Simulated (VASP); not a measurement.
# YSe (P1) in VASP: single point with r2SCAN

Aim: the single point of YSe with r2SCAN.

All numbers are computed with VASP 6.6.1; they aren't measurements. Logs are shortened: lines on timing, memory, paths and dates and some standing lists are left out, and cuts for length are marked.

### Step 1. The cell of the first run

The typed cell holds 2 atoms: a = 4.178 Å, b = 4.114 Å, c = 4.332 Å, α = 57.38°, β = 59.07°, γ = 58.46°.

### Step 2. Single point, r2SCAN

Contents of POSCAR:

```
YSe
1.0
    0.0699190000      2.9798960000      2.9280550000
    2.9583880000      0.1425750000      2.8553980000
    3.0884670000      3.0373190000      0.0124960000
Y Se
1 1
Direct
    0.9411920000      0.0120600000      0.0390390000
    0.4590140000      0.4933830000      0.4407820000
```

Contents of INCAR.step1:

```
SYSTEM = YSe
PREC     = Accurate       ! precision mode
ENCUT    = 550            ! plane-wave cutoff, eV
ISMEAR   = -1             ! smearing method
SIGMA    = 0.1            ! smearing width, eV
LREAL    = .False.        ! projectors in reciprocal space
LASPH    = .True.         ! aspherical terms in the spheres
NELM     = 120            ! most SCF steps
NBANDS   = 16             ! bands
GGA      = PE             ! functional
ALGO     = Normal         ! electronic algorithm
EDIFF    = 1E-5           ! SCF threshold, eV
LWAVE    = .True.         ! write WAVECAR
LCHARG   = .False.        ! write CHGCAR
GGA_COMPAT= .False.
```

Contents of INCAR.step2:

```
SYSTEM = YSe
PREC     = Accurate       ! precision mode
ENCUT    = 550            ! plane-wave cutoff, eV
EDIFF    = 1E-6           ! SCF threshold, eV
ISMEAR   = -1             ! smearing method
SIGMA    = 0.1            ! smearing width, eV
LREAL    = .False.        ! projectors in reciprocal space
LASPH    = .True.         ! aspherical terms in the spheres
NELM     = 120            ! most SCF steps
ALGO     = Normal         ! electronic algorithm
ISIF     = 2              ! what is computed and relaxed
LWAVE    = .False.        ! write WAVECAR
LCHARG   = .True.         ! write CHGCAR
METAGGA  = R2SCAN         ! meta-GGA
LMIXTAU  = .True.       
LELF     = .True.         ! ELF
LVHAR    = .True.       
NBANDS   = 16             ! bands
ISTART   = 1            
GGA_COMPAT= .False.
```

Contents of KPOINTS:

```
Automatic mesh
0
Gamma
  5 6 5
  0 0.5 0.5
```

Potentials or basis: VASP PAW PBE potentials, release 64 (Y_sv, Se).

Run with:

```console
> cat potpaw_PBE.64/Y_sv/POTCAR potpaw_PBE.64/Se/POTCAR > POTCAR
> cp INCAR.step1 INCAR
> mpirun -np 1 vasp_std > vasp.out
> cp INCAR.step2 INCAR
> mpirun -np 1 vasp_std > vasp.out
```

OUTCAR:

```text
SYSTEM = YSe
   PREC = Accurate
   ENCUT = 550
   EDIFF = 1E-6
   ISMEAR = -1
   LREAL = .False.
   LASPH = .True.
   NELM = 120
   ISIF = 2
   METAGGA = R2SCAN
   ISTART = 1

 ion  position               nearest neighbor table
   1  0.941  0.012  0.039-   2 2.64   2 2.70   2 2.92   2 2.92   2 3.22   2 3.36
   2  0.459  0.493  0.441-   1 2.64   1 2.70   1 2.92   1 2.92   1 3.22   1 3.36

  LATTYP: Found a triclinic cell.
 ALAT       =     7.4046687073
 B/A-ratio  =     0.5850030574
 C/A-ratio  =     0.7794945249
 COS(alpha) =     0.0057972528
 COS(beta)  =     0.4045991637
 COS(gamma) =     0.8750534902

  Lattice vectors:

 A1 = (  -3.1583860000,  -6.0172150000,  -2.9405510000)
 A2 = (  -3.0884670000,  -3.0373190000,  -0.0124960000)
 A3 = (   0.0601600000,  -0.0851520000,  -5.7709570000)

Analysis of symmetry for initial positions (statically):
=====================================================================
 Subroutine PRICEL returns:
 Original cell was already a primitive cell.

 Routine SETGRP: Setting up the symmetry group for a
 triclinic supercell.

 Subroutine GETGRP returns: Found  1 space group operations
 (whereof  1 operations were pure point group operations)
 out of a pool of  2 trial point group operations.

The static configuration has the point symmetry C_1 .

Analysis of symmetry for dynamics (positions and initial velocities):
=====================================================================
 Subroutine PRICEL returns:
 Original cell was already a primitive cell.

 Routine SETGRP: Setting up the symmetry group for a
 triclinic supercell.

 Subroutine GETGRP returns: Found  1 space group operations
 (whereof  1 operations were pure point group operations)
 out of a pool of  2 trial point group operations.

The dynamic configuration has the point symmetry C_1 .

 Subroutine INISYM returns: Found  1 space group operations
 (whereof  1 operations are pure point group operations),
 and found     1 'primitive' translations

----------------------------------------------------------------------------------------

                                     Primitive cell

  volume of cell :      50.5836

  direct lattice vectors                    reciprocal lattice vectors
     0.069919000  2.979896000  2.928055000    -0.171418692  0.173610342  0.168932845
     2.958388000  0.142575000  2.855398000     0.175080499 -0.178760096  0.177744284
     3.088467000  3.037319000  0.012496000     0.159959416  0.167300820 -0.174082538

  length of vectors
     4.178298089  4.114083729  4.331753833     0.296754486  0.306922439  0.289622701

  position of ions in fractional coordinates (direct lattice)
     0.941192000  0.012060000  0.039039000
     0.459014000  0.493383000  0.440782000

  ion indices of the primitive-cell ions
   primitive index   ion index
                 1           1
                 2           2

----------------------------------------------------------------------------------------

 KPOINTS: Automatic mesh

Automatic generation of k-mesh.
 Grid dimensions read from file:
 generate k-points for:    5    6    5

 Generating k-lattice:

  Cartesian coordinates                     Fractional coordinates (reciprocal lattice)
    -0.034283738  0.034722068  0.033786569     0.200000000  0.000000000 -0.000000000
     0.029180083 -0.029793349  0.029624047    -0.000000000  0.166666667 -0.000000000
     0.031991883  0.033460164 -0.034816508     0.000000000  0.000000000  0.200000000

  Length of vectors
     0.059350897  0.051153740  0.057924540

  Shift w.r.t. Gamma in fractional coordinates (k-lattice)
     0.000000000  0.500000000  0.500000000

 Subroutine IBZKPT returns following result:
 ===========================================

 Found     75 irreducible k-points:

 Following reciprocal coordinates:
            Coordinates               Weight
  0.000000  0.083333  0.100000      2.000000
  0.200000  0.083333  0.100000      2.000000
  0.400000  0.083333  0.100000      2.000000
 -0.400000  0.083333  0.100000      2.000000
 -0.200000  0.083333  0.100000      2.000000
  0.000000  0.250000  0.100000      2.000000
[... 16 lines left out ...]
  0.400000 -0.250000  0.100000      2.000000
 -0.400000 -0.250000  0.100000      2.000000
 [... further k-points ...]
   k-points           NKPTS =     75   k-points in BZ     NKDIM =     75   number of bands    NBANDS=     16
   number of dos      NEDOS =    301   number of ions     NIONS =      2
   total plane-waves  NPLWV =  36864
   dimension x,y,z NGX =    32 NGY =   32 NGZ =   36
   dimension x,y,z NGXF=    64 NGYF=   64 NGZF=   72
   ions per type =               1   1
   NGX,Y,Z   is equivalent  to a cutoff of  12.73, 12.93, 13.82 a.u.
   NGXF,Y,Z  is equivalent  to a cutoff of  25.46, 25.86, 27.63 a.u.
 SYSTEM =  YSe
   PREC   = accura    normal or accurate (medium, high low for compatibility)
   ISTART =      1    job   : 0-new  1-cont  2-samecut
   ICHARG =      0    charge: 1-file 2-atom 10-const
   ISPIN  =      1    spin polarized calculation?
   LNONCOLLINEAR =      F non collinear calculations
   LSORBIT =      F    spin-orbit coupling
   LASPH  =      T    aspherical Exc in radial PAW
   ENCUT  =  550.0 eV  40.42 Ry    6.36 a.u.   7.99  7.87  8.28*2*pi/ulx,y,z
   NELM   =    120;   NELMIN=  2; NELMDL=  0     # of ELM steps
   EDIFF  = 0.1E-05   stopping-criterion for ELM
   LREAL  =      F    real-space projection
   EDIFFG = 0.1E-04   stopping-criterion for IOM
   NSW    =      0    number of steps for IOM
   IBRION =     -1    ionic relax: 0-MD 1-quasi-New 2-CG
   NFREE  =      0    steps in history (QN), initial steepest desc. (CG)
   ISIF   =      2    stress and relaxation
   ISYM   =      2    0-nonsym 1-usesym 2-fastsym
   POTIM  = 0.5000    time-step for ionic-motion
   TEBEG  =    0.0;   TEEND  =   0.0 temperature during run
   PSTRESS=    0.0 pullay stress
   NELECT =      17.0000    total number of electrons
   NUPDOWN=      -1.0000    fix difference up-down
   EMIN   =  10.00;   EMAX   =-10.00  energy-range for DOS
   EFERMI =   0.00;   METHOD = LEGACY
   ISMEAR =    -1;   SIGMA  =   0.10  broadening in eV -4-tet -1-fermi 0-gaus
   EFERMI_NEDOS =   21; number of points for ismear=-14 and -15
   IALGO  =     38    algorithm
   IMIX   =      4    mixing-type and parameters
     AMIX     =   0.40;   BMIX     =  1.00
     AMIX_MAG =   1.60;   BMIX_MAG =  1.00
  volume/ion in A,a.u.               =      25.29       170.68
  Fermi-wavevector in a.u.,A,eV,Ry     =   1.138207  2.150899 17.626554  1.295515
  Thomas-Fermi vector in A             =   2.274912
   LORBIT       =      0    0 simple, 1 ext, 2 COOP (PROOUT), +10 PAW based schemes
   METAGGA = R2SCAN    functional components
   LHFCALC =     F    Hartree Fock is set to
   AEXX    =    0.0000 exact exchange contribution
   IVDW    =     0    specifies the selected vdW correction
   LEPSILON=     F    determine dielectric tensor
   LRPA    =     F    only Hartree local field effects (RPA)
 non-spin polarized calculation
  energy-cutoff  :      550.00
  volume of cell :       50.58
 maximum number of plane-waves:      1495
   NGX = 15   NGY = 15   NGZ = 17

 number of electron      17.0000000 magnetization

 Free energy of the ion-electron system (eV)
  ---------------------------------------------------
  ext. energy  EPLUGINS =         0.00000000
  ---------------------------------------------------
  free energy    TOTEN  =       -38.13504893 eV

  energy without entropy =      -38.09377575  energy(sigma->0) =      -38.11441234

 E-fermi :   5.6642     XC(G=0): -10.3266

 val. band max:        5.6285702316   @ k =   0.2000   0.0833   0.3000
 cond. band min:       5.6812118439   @ k =   0.4000  -0.2500   0.3000
 fundamental gap:      0.0526416123
 Fermi energy:         5.6641681277

 k-point     1 :       0.0000    0.0833    0.1000
  band No.  band energies     occupation
      1     -39.7427      2.00000
      2     -19.1559      2.00000
      3     -19.0738      2.00000
      4     -19.0368      2.00000
      5      -9.9941      2.00000
      6       1.0668      2.00000
[... 8 lines left out ...]
     15      12.0911      0.00000
     16      15.5733      0.00000

 k-point     2 :       0.2000    0.0833    0.1000
  band No.  band energies     occupation
      1     -39.7410      2.00000
      2     -19.1615      2.00000
      3     -19.1051      2.00000
      4     -19.0376      2.00000
      5      -9.8766      2.00000
      6       0.5548      2.00000
[... 8 lines left out ...]
     15      12.4833      0.00000
     16      14.5293      0.00000

 k-point     3 :       0.4000    0.0833    0.1000
  band No.  band energies     occupation
      1     -39.7333      2.00000
      2     -19.2649      2.00000
      3     -19.1489      2.00000
      4     -19.0494      2.00000
      5      -9.4009      2.00000
      6      -0.7506      2.00000
[... 8 lines left out ...]
     15      12.3731      0.00000
     16      13.2470      0.00000

 k-point     4 :      -0.4000    0.0833    0.1000
  band No.  band energies     occupation
      1     -39.7302      2.00000
      2     -19.3210      2.00000
      3     -19.1441      2.00000
      4     -19.0576      2.00000
      5      -9.2212      2.00000
      6      -1.1270      2.00000
[... 8 lines left out ...]
     15      12.4447      0.00000
     16      13.0271      0.00000
[... 324 lines left out ...]
 k-point    22 :       0.2000   -0.2500    0.1000
  band No.  band energies     occupation
      1     -39.7295      2.00000
      2     -19.2715      2.00000
      3     -19.1495      2.00000
      4     -19.0909      2.00000
      5      -9.3532      2.00000
      6      -0.5841      2.00000
[... 8 lines left out ...]
     15      12.4696      0.00000
     16      13.2273      0.00000

 k-point    23 :       0.4000   -0.2500    0.1000
  band No.  band energies     occupation
      1     -39.7266      2.00000
      2     -19.2572      2.00000
      3     -19.1694      2.00000
      4     -19.1382      2.00000
      5      -9.3000      2.00000
      6      -0.3155      2.00000
[... 8 lines left out ...]
     15      12.7710      0.00000
     16      13.3972      0.00000

 k-point    24 :      -0.4000   -0.2500    0.1000
  band No.  band energies     occupation
      1     -39.7290      2.00000
      2     -19.2347      2.00000
      3     -19.1596      2.00000
      4     -19.1285      2.00000
      5      -9.4117      2.00000
      6      -0.3178      2.00000
[... 8 lines left out ...]
     15      12.1187      0.00000
     16      13.7790      0.00000

 [... further k-points ...]
[... 5 lines left out ...]
  --------------------------------------------------------------------------------------
  -------------------------------------------------------------------------------------
  Total        1.4426124      0.4939709     -0.8299240     -0.7906628     -0.1541870      0.0759086
  in kB       45.6930963     15.6459617    -26.2868937    -25.0433390     -4.8836976      2.4043196
  external PRESSURE =      11.6840548 kB  Pullay stress =       0.0000000 kB

 VOLUME and BASIS-vectors are now :
 -----------------------------------------------------------------------------
  energy-cutoff  :      550.00
  volume of cell :       50.58
      direct lattice vectors                 reciprocal lattice vectors
     0.069919000  2.979896000  2.928055000    -0.171418692  0.173610342  0.168932845
     2.958388000  0.142575000  2.855398000     0.175080499 -0.178760096  0.177744284
     3.088467000  3.037319000  0.012496000     0.159959416  0.167300820 -0.174082538

 POSITION                                       TOTAL-FORCE (eV/Angst)
 -----------------------------------------------------------------------------------
      0.22206      2.92495      2.79079        -1.783864     -1.252528     -0.063166
      2.85305      2.77695      2.75833         1.783864      1.252528      0.063166
 -----------------------------------------------------------------------------------
    total drift:                               -0.000022      0.000102     -0.000049

  FREE ENERGIE OF THE ION-ELECTRON SYSTEM (eV)
  ---------------------------------------------------
  free  energy   TOTEN  =       -38.1350489332 eV

  energy  without entropy=      -38.0937757528  energy(sigma->0) =      -38.11441234
```

Run time: 4.3 min. Hardware: 1 thread of Intel Xeon 8481C, shared host; peak memory 0.26 GiB.

What came out:

```yaml
Free_energy: -38.1350 eV
Pressure: 1.2 GPa
Largest_force: 2.181 eV/Å
Band_gap_on_the_k_mesh: zero (an odd number of electrons rules out a gap without spin polarisation)
```

Forces in eV/Å, atoms in the order of the input:
```
Y   -1.784 -1.253 -0.063
Se   1.784  1.253  0.063
```

Levels at points of the mesh, in eV from the Fermi level:
| k point | band 6 | band 7 | band 8 | band 9 | band 10 | band 11 |
| --- | --- | --- | --- | --- | --- | --- |
| (0.00, 0.08, 0.10) | -4.60 | -4.07 | -3.91 | -0.14 | 0.61 | 0.84 |

Caveat: the k points lie up to 0.37 Å⁻¹ apart, too coarse for converged energies and pressures of a metal; the PAW data sets were made with another functional, which shifts forces and pressure a little; an odd number of electrons without spin polarisation forces a metal; a magnetic or distorted state may lie lower.

The gap in the log of VASP goes by the Fermi energy; the results here count the filled bands.